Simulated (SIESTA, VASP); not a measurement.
An input for SIESTA (LDA PW92, numerical atomic orbitals TZP, PseudoDojo LDA standard norm-conserving potentials (rewritten from UPF to PSML)):

```
# files in the folder: Ca.psml C.psml (PseudoDojo LDA standard)
SystemName  CaC2
SystemLabel cac2

NumberOfAtoms                3
NumberOfSpecies              2
%block ChemicalSpeciesLabel
  1 20 Ca
  2 6 C
%endblock ChemicalSpeciesLabel
LatticeConstant              1.0 Bohr
%block LatticeVectors
    -3.655297243    3.655297243    6.051110921
     3.655297243   -3.655297243    6.051110921
     3.655297243    3.655297243   -6.051110921
%endblock LatticeVectors
AtomicCoordinatesFormat      Ang
%block AtomicCoordinatesAndAtomicSpecies
     0.047030570   -0.058853012   -0.017304202  1
     0.040531322    0.041231539    3.850095384  2
    -0.087565761    0.017621473    2.571428819  2
%endblock AtomicCoordinatesAndAtomicSpecies

XC.functional                LDA
XC.authors                   PW92
PAO.BasisSize                TZP
PAO.EnergyShift              0.005 Ry
MeshCutoff                   300 Ry
%block kgrid.MonkhorstPack
   12   0   0  0.0
    0  12   0  0.0
    0   0  12  0.0
%endblock kgrid.MonkhorstPack
OccupationFunction           FD
ElectronicTemperature        10 K

MaxSCFIterations             150
SCF.Mixer.Method             Pulay
SCF.Mixer.Weight             0.1
SCF.Mixer.History            8
SCF.DM.Tolerance             1.0E-05
Diag.ParallelOverK           true
WriteForces                  true
```

Q: Translate it to VASP.

A: One set of files that does it:

INCAR:
```
ALGO  =  Normal
EDIFF  =  1E-6
ENCUT  =  400
ISIF  =  2
ISMEAR  =  0
LASPH  =  .True.
LCHARG  =  .False.
LREAL  =  .False.
LWAVE  =  .False.
NELM  =  100
PREC  =  Accurate
SIGMA  =  0.01
SYSTEM  =  CaC2
```

**KPOINTS**
```
Automatic
0
gamma
12 12 12
0 0 0
```

File POSCAR:
```
CaC2
1
   -1.9343000000     1.9343000000     3.2021100000
    1.9343000000    -1.9343000000     3.2021100000
    1.9343000000     1.9343000000    -3.2021100000
Ca C
1 2
Direct
 -0.0179150000   0.0094550000  -0.0030560000
  0.6118390000   0.6116580000   0.0211350000
  0.4060760000   0.3788860000  -0.0180800000
```

POTCAR, in this order: Ca_sv C (LDA.64 set). Program: vasp_std.

Both are inputs of real runs that ended normally. What can't carry over is the choice of potentials or basis and its cut-off, and each code's defaults.

SIESTA's Fermi-Dirac occupations at 10 K are replaced in VASP by a narrow Gaussian smearing of 0.01 eV.

VASP's LDA is the Perdew-Zunger fit; the other code's may be Perdew-Wang, which differs slightly.

The structure comes from a computed database's CaC2 entry (I4/mmm); how it stands against other phases isn't given here. The cell was not relaxed at this level, atoms are displaced from their ideal sites, and it may have been scaled.
